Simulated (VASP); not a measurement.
Here is the system:

```yaml
crystal:
  lattice:
    - [0.00000, 3.35364, 3.35364]
    - [3.35364, 0.00000, 3.35364]
    - [3.35364, 3.35364, 0.00000]
  atoms:
    - { symbol: Sn, position: [0.00000, 0.00000, 0.00000] }
    - { symbol: Sn, position: [0.25000, 0.25000, 0.25000] }
```

Method: revPBE GGA, VASP's PBE PAW potentials (set 64) (plane waves; VASP). Settings: 520 eV cut-off, Gaussian smearing of 0.050 eV, potentials Sn_d.

Unless said otherwise, spin-orbit coupling is left out, though it shifts the bands of the heavy elements here.

**Question.** What does the run give for the band gap (along the path) with the smallest direct gap where there is one?

**Answer.** 
| Item | Value |
|---|---|
| band gap (along the path) | none (metal, semimetal or under 0.01 eV) |

The compound is Sn in the diamond structure, grey tin, stable below 13 °C. It was relaxed first, which changed the volume by +10 %.
